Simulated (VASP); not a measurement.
Computed with G0W0 on PBE orbitals, VASP's PBE PAW potentials (set 64) (plane waves; VASP).

VASP input:

**POSCAR**
```
ZnTe
1
    0.0000000000     3.0500000000     3.0500000000
    3.0500000000     0.0000000000     3.0500000000
    3.0500000000     3.0500000000     0.0000000000
Zn Te
1 1
Direct
  0.0000000000   0.0000000000   0.0000000000
  0.2500000000   0.2500000000   0.2500000000
```

**KPOINTS**
```
Automatic mesh
0
Gamma
4 4 4
0 0 0
```

**INCAR**
```
SYSTEM = ZnTe
PREC = Normal
ENCUT = 500
ALGO = EVGW0
LREAL = .FALSE.
LASPH = .TRUE.
ISMEAR = 0
SIGMA = 0.01
GGA = PE
LWAVE = .FALSE.
LCHARG = .FALSE.
NELMGW = 1
NBANDS = 240
NOMEGA = 64
ENCUTGW = 250
NBANDSGW = 21
LSPECTRALGW = .TRUE.
```

POTCAR, in this order: Zn_sv_GW Te_GW (PBE.64 set). Program: vasp_std. Read from the step before: WAVECAR, WAVEDER.

What will the output report for the number of irreducible k-points (NKPTS), largest plane-wave count, number of space-group operations, FFT grid (NGX, NGY, NGZ)?

```json
{
 "number of irreducible k-points (NKPTS)": "8",
 "largest_plane_wave_count": "1459",
 "number_of_space_group_operations": "24",
 "FFT grid (NGX, NGY, NGZ)": "24 × 24 × 24"
}
```

The compound is ZnTe in the zinc blende structure. The cell was not relaxed at this level. The k-mesh is coarse (spacing up to 0.45 per Å, 2π included), so quasiparticle energies from this run may not be converged in it; the setup counts above are exact for this input.
